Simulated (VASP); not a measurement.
Data:

```
CsBr3Ge
1.0
    5.61612     0.00000     0.00000
    0.00000     5.61612     0.00000
    0.00000     0.00000     5.61612
Cs Ge Br
1 1 3
Direct
  0.00000   0.00000   0.00000
  0.50000   0.50000   0.50000
  0.50000   0.50000   0.00000
  0.00000   0.50000   0.50000
  0.50000   0.00000   0.50000
```

Computed with PBE GGA, VASP's PBE PAW potentials (set 64) (plane waves; VASP). Numerical set-up: 400 eV cut-off, 4×4×4 Γ-centred mesh, Gaussian smearing of 0.050 eV, potentials Cs_sv Ge_d Br.

### Question
Estimate the energy per atom (σ→0).

### Answer

| Item | Value |
|---|---|
| energy per atom (σ→0) | -3.169 eV/atom |

Only differences to runs with the same potentials and settings are physical.

The structure comes from a computed database's CsGeBr3 entry (Pm-3m); how it stands against other phases isn't given here. It was relaxed first.
